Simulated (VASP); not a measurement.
VASP runs on Hf$_{2}$Si (space group I4/mcm) share one base input (LDA (Ceperley-Alder, Perdew-Zunger), plane waves, VASP's LDA PAW potentials (set 64)) and change the settings named in each case.

**INCAR**
```
SYSTEM = Hf2Si
PREC = Accurate
ENCUT = 300
EDIFF = 1E-6
NELM = 100
ALGO = Normal
LREAL = .FALSE.
LASPH = .TRUE.
ISMEAR = -1
SIGMA = 0.05
LMAXMIX = 6
LWAVE = .FALSE.
LCHARG = .FALSE.
ISIF = 2
```

File POSCAR:
```
Hf2Si
1
   -3.2638860000     3.2638860000     2.5737850000
    3.2638860000    -3.2638860000     2.5737850000
    3.2638860000     3.2638860000    -2.5737850000
Hf Si
4 2
Direct
  0.8435100000   0.6564900000   0.5000000000
  0.1564900000   0.3435100000   0.5000000000
  0.6564900000   0.1564900000   0.8129800000
  0.3435100000   0.8435100000   0.1870200000
  0.7500000000   0.7500000000   0.0000000000
  0.2500000000   0.2500000000   0.0000000000
```

KPOINTS:
```
K-points
0
Gamma
 6 6 6
```

POTCAR, in this order: Hf_pv Si (LDA.64 set). Program: vasp_std.

```
change                                                                                                                                                              E (eV/atom)  P (GPa)  largest force (eV/Å)  −TS (eV)
------------------------------------------------------------------------------------------------------------------------------------------------------------------  -----------  -------  --------------------  --------
base run                                                                                                                                                                -9.9021    -4.93                 0.009   -0.0172
GGA = PS, POTCAR Hf_pv Si (PBE.64 set)                                                                                                                                  -9.7139    -1.41                 0.017   -0.0177
GGA_COMPAT = .FALSE., LNONCOLLINEAR = .TRUE., LSORBIT = .TRUE., MAGMOM = 0.0 0.0 0.0 0.0 0.0 0.0 0.0 0.0 0.0 0.0 0.0 0.0 0.0 0.0 0.0 0.0 0.0 0.0, program vasp_ncl     -10.3679    -5.08                 0.014   -0.0173
KPOINTS 2×2×2 Γ-centred mesh                                                                                                                                            -9.8415    -5.30                 0.068   -0.0454
```
 Energies of different potentials or functionals have different zeros.

The structure comes from a computed database's Hf2Si entry (I4/mcm); how it stands against other phases isn't given here. The cell was not relaxed at this level.
